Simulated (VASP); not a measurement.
Consider the following.

```
CdI2
1.0
    4.29101     0.00000     0.00000
   -2.14550     3.71612     0.00000
    0.00000     0.00000     7.30358
Cd I
1 2
Direct
  0.00250   0.99973   0.99377
  0.34431   0.67390   0.24608
  0.65319   0.32636   0.76015
```

Level of theory: PBE GGA, VASP's PBE PAW potentials (set 64) (plane waves; VASP 6.6.1). Run with 300 eV cut-off, 5×5×3 Γ-centred mesh, Gaussian smearing of 0.010 eV, potentials Cd I.

**Question.** Estimate the energy per atom (σ→0).

**Answer.** 
```
Item                            Value
---------------------  --------------
energy per atom (σ→0)  -1.837 eV/atom
```

Total energies compare only between runs with the same potentials, cut-off and functional.

The structure comes from a computed database's CdI2 entry; how it stands against other phases isn't given here. The cell was not relaxed at this level, atoms are displaced from their ideal sites.
